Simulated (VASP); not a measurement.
Here is the system:

```xyz
6
Lattice="1.6532 -2.8635 0.0000 1.6532 2.8635 0.0000 0.0000 0.0000 13.5564" Properties=species:S:1:pos:R:3 pbc="T T T"
Mo     1.6532     0.9545     3.3891
Mo     1.6532    -0.9545    10.1673
Se     1.6532     0.9545    11.8222
Se     1.6532    -0.9545     5.0441
Se     1.6532    -0.9545     1.7341
Se     1.6532     0.9545     8.5123
```

The numbers are results of SCAN meta-GGA, VASP's PBE PAW potentials (set 64) (plane waves; VASP 6.6.1), not measurements. Settings: 520 eV cut-off, 7×7×2 Γ-centred mesh, Gaussian smearing of 0.050 eV, potentials Mo_sv Se.

Problem. Estimate the energy per atom (σ→0).

Solution. 
The energy per atom (σ→0) is -25.710 eV/atom.

The absolute energy has meaning only against runs of the same code, potentials and settings.

The compound is MoSe2 in the 2H layered structure. It was relaxed first, which changed the volume by +6 %. The start is the result of an earlier pass.
